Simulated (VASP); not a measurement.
Given:

```yaml
crystal:
  lattice:
    - [0.00000, 2.24619, 2.24619]
    - [2.24619, 0.00000, 2.24619]
    - [8.98421, 8.98421, 0.00057]
  atoms:
    - { symbol: Zr, position: [0.00000, 0.00000, 0.00000] }
    - { symbol: N, position: [0.49966, 0.49966, 0.12525] }
    - { symbol: N, position: [0.49982, 0.49982, 0.37514] }
    - { symbol: N, position: [0.50018, 0.50018, 0.62486] }
    - { symbol: N, position: [0.50034, 0.50034, 0.87475] }
    - { symbol: Sc, position: [0.99453, 0.99453, 0.25410] }
    - { symbol: Sc, position: [0.00000, 0.00000, 0.50000] }
    - { symbol: Sc, position: [0.00547, 0.00547, 0.74590] }
```

These are PBEsol GGA, VASP's PBE PAW potentials (set 64) (plane waves; VASP) values and carry that method's errors. Run with 520 eV cut-off, 13×13×4 Γ-centred mesh, tetrahedra with Blöchl corrections, potentials Zr_sv N Sc_sv.

Question: Tabulate the total density of states (states/eV per cell) against energy (eV; zero at the valence-band maximum or, without a gap, the Fermi level).

Answer: 
(E (eV), DOS (states/eV)): (-9.91, 0.00); (-9.70, 0.00); (-9.49, 0.00); (-9.18, 0.00); (-8.98, 0.00); (-8.77, 0.00); (-8.56, 0.00); (-8.36, 0.00); (-8.15, 0.00); (-7.84, 0.00); (-7.63, 0.00); (-7.42, 0.00); (-7.22, 0.00); (-7.01, 0.00); (-6.70, 0.14); (-6.49, 1.06); (-6.28, 1.42); (-6.08, 1.70); (-5.87, 2.72); (-5.56, 2.63); (-5.35, 8.67); (-5.14, 0.67); (-4.94, 6.13); (-4.73, 3.20); (-4.52, 11.4); (-4.21, 4.85); (-4.01, 7.56); (-3.80, 7.23); (-3.59, 8.64); (-3.38, 10.4); (-3.07, 8.22); (-2.87, 5.84); (-2.66, 5.21); (-2.45, 4.18); (-2.25, 3.00); (-1.93, 1.02); (-1.73, 0.63); (-1.52, 0.27); (-1.31, 0.22); (-1.11, 0.40); (-0.90, 0.65); (-0.59, 0.84); (-0.38, 0.89); (-0.17, 0.98); (0.03, 1.30); (0.24, 1.76); (0.55, 1.50); (0.76, 2.25); (0.96, 2.89); (1.17, 2.37); (1.38, 2.05); (1.69, 3.52); (1.90, 3.30); (2.10, 3.70); (2.31, 4.08); (2.52, 4.42); (2.73, 3.99); (3.04, 4.11); (3.24, 3.76); (3.45, 5.32)
Within 2 eV below the Fermi level the largest weight inside VASP's projection spheres is N p, then Sc d.

The structure was generated: Sc3ZrN4 was put into an ordered model structure (R-3m), which need not be its known phase. It was relaxed first. The electron count is odd and the run is not spin-polarised, which forces a metal.
